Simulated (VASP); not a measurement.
Calculation: PBEsol GGA, VASP's PBE PAW potentials (set 64) (plane waves; VASP).

The input files of a VASP run:

**INCAR**
```
NELM  =  100   # most electronic steps
LCHARG  =  .FALSE.
LMAXMIX  =  4
LREAL  =  .FALSE.
GGA  =  PS
LORBIT  =  11   # lm-projected
SIGMA  =  0.05
ENCUT  =  400
LASPH  =  .TRUE.   # aspherical one-centre terms
ALGO  =  Normal   # blocked Davidson
ISMEAR  =  0   # Gaussian
EDIFF  =  1E-7
LWAVE  =  .FALSE.
PREC  =  Accurate
SYSTEM  =  Nb
ICHARG  =  11
```

POSCAR:
```
Nb
1
   -1.6332446314     1.6332446314     1.6332446314
    1.6332446314    -1.6332446314     1.6332446314
    1.6332446314     1.6332446314    -1.6332446314
Nb
1
Direct
  0.0000000000   0.0000000000   0.0000000000
```

File KPOINTS:
```
k-points along high-symmetry lines
15
Line-mode
Reciprocal
  0.000000   0.000000   0.000000 ! GAMMA
  0.500000  -0.500000   0.500000 ! H

  0.500000  -0.500000   0.500000 ! H
  0.000000  -0.000000   0.500000 ! N

  0.000000  -0.000000   0.500000 ! N
  0.000000   0.000000   0.000000 ! GAMMA

  0.000000   0.000000   0.000000 ! GAMMA
  0.250000   0.250000   0.250000 ! P

  0.250000   0.250000   0.250000 ! P
  0.500000  -0.500000   0.500000 ! H

  0.250000   0.250000   0.250000 ! P
  0.000000  -0.000000   0.500000 ! N
```

POTCAR, in this order: Nb_sv (PBE.64 set). Program: vasp_std. Read from the step before: CHGCAR.

Output of the run:

OUTCAR:
```
 ion  position               nearest neighbor table
   1  0.000  0.000  0.000-
  LATTYP: Found a body centered cubic cell.
 ALAT       =     3.2664892628
 Subroutine PRICEL returns:
 Original cell was already a primitive cell.
 Subroutine GETGRP returns: Found 48 space group operations
The static configuration has the point symmetry O_h .
The dynamic configuration has the point symmetry O_h .
 Subroutine INISYM returns: Found 48 space group operations
   k-points           NKPTS =     90   k-points in BZ     NKDIM =     90   number of bands    NBANDS=     10
   number of dos      NEDOS =    301   number of ions     NIONS =      1
   total plane-waves  NPLWV =   5832
   dimension x,y,z NGX =    18 NGY =   18 NGZ =   18
   dimension x,y,z NGXF=    36 NGYF=   36 NGZF=   36
   ions per type =               1
   PREC   = accura    normal or accurate (medium, high low for compatibility)
   ISTART =      0    job   : 0-new  1-cont  2-samecut
   ICHARG =     11    charge: 1-file 2-atom 10-const
   ISPIN  =      1    spin polarized calculation?
   LNONCOLLINEAR =      F non collinear calculations
   LSORBIT =      F    spin-orbit coupling
   INIWAV =      1    electr: 0-lowe 1-rand  2-diag
   ENCUT  =  400.0 eV  29.40 Ry    5.42 a.u.   4.61  4.61  4.61*2*pi/ulx,y,z
   NELM   =    100;   NELMIN=  2; NELMDL= -5     # of ELM steps
   EDIFF  = 0.1E-06   stopping-criterion for ELM
   LREAL  =      F    real-space projection
   NLSPLINE    = F    spline interpolate recip. space projectors
   LMAXMIX     =    4 max onsite mixed and CHGCAR
   VOSKOWN=      0    Vosko Wilk Nusair interpolation
   EDIFFG = 0.1E-05   stopping-criterion for IOM
   NSW    =      0    number of steps for IOM
   NBLOCK =      1;   KBLOCK =      1    inner block; outer block
   IBRION =     -1    ionic relax: 0-MD 1-quasi-New 2-CG
   NFREE  =      0    steps in history (QN), initial steepest desc. (CG)
   ISIF   =      2    stress and relaxation
   ISYM   =      2    0-nonsym 1-usesym 2-fastsym
   TEIN   =    0.0    initial temperature
   TEBEG  =    0.0;   TEEND  =   0.0 temperature during run
   SMASS  =  -3.00    Nose mass-parameter (am)
...
```

### OSZICAR
```
       N       E                     dE             d eps       ncg     rms          rms(c)
DAV:   1     0.965279972294E+02    0.96528E+02   -0.67917E+03  1832   0.108E+03
DAV:   2    -0.775433102165E+01   -0.10428E+03   -0.10142E+03  1956   0.388E+02
DAV:   3    -0.116253816593E+02   -0.38711E+01   -0.37001E+01  2630   0.634E+01
DAV:   4    -0.118083548439E+02   -0.18297E+00   -0.18036E+00  2484   0.124E+01
DAV:   5    -0.118152839685E+02   -0.69291E-02   -0.69192E-02  2656   0.175E+00
DAV:   6    -0.118154527320E+02   -0.16876E-03   -0.16869E-03  2594   0.237E-01
DAV:   7    -0.118154545517E+02   -0.18197E-05   -0.18185E-05  2576   0.246E-02
DAV:   8    -0.118154546063E+02   -0.54634E-07   -0.54352E-07  2358   0.325E-03
   1 F= -.11815455E+02 E0= -.11812509E+02  d E =-.589068E-02
```

File OUTCAR:
```
 val. band max:       11.8710152059   @ k =   0.0000   0.0000   0.0000

 cond. band min:      11.9065291165   @ k =   0.1786  -0.1786   0.1786



 k-point     1 :       0.0000    0.0000    0.0000
  band No.  band energies     occupation
      1     -42.7086      2.00000
      2     -17.9543      2.00000
      3     -17.9543      2.00000
      4     -17.9543      2.00000
      5       5.5032      2.00000
      6      11.8710      1.18634
      7      11.8710      1.18634
      8      11.8710      1.18633
      9      14.8934      0.00000
     10      14.8934      0.00000

 k-point     2 :       0.0357   -0.0357    0.0357
  band No.  band energies     occupation
      1     -42.7017      2.00000
      2     -17.9834      2.00000
      3     -17.9668      2.00000
      4     -17.9668      2.00000
      5       5.6140      2.00000
      6      11.8580      1.45406
      7      11.8580      1.45405
      8      11.9203      0.24663
      9      14.7185      0.00000
     10      14.9514      0.00000

 k-point     3 :       0.0714   -0.0714    0.0714
  band No.  band energies     occupation
      1     -42.6815      2.00000
      2     -18.0665      2.00000
      3     -18.0036      2.00000
      4     -18.0036      2.00000
      5       5.9370      2.00000
      6      11.8296      1.84073
      7      11.8296      1.84072
      8      12.0674      0.00000
      9      14.2368      0.00000
     10      15.1193      0.00000

 k-point     4 :       0.1071   -0.1071    0.1071
  band No.  band energies     occupation
      1     -42.6492      2.00000
      2     -18.1922      2.00000
      3     -18.0632      2.00000
      4     -18.0632      2.00000
      5       6.4429      2.00000
      6      11.8128      1.94034
      7      11.8128      1.94034
      8      12.3100      0.00000
      9      13.5456      0.00000
     10      15.3769      0.00000

 k-point     5 :       0.1429   -0.1429    0.1429
  band No.  band energies     occupation
...
```

The density is held fixed in this step, so its total energy and stress have no physical meaning. The Fermi level behind the occupations is set from the k-points on the path alone, not from a full mesh, so the occupations aren't reliable either. The printed band maximum and minimum don't mark a gap: Nb is a metal.

The compound is Nb in the bcc structure. It was relaxed first.
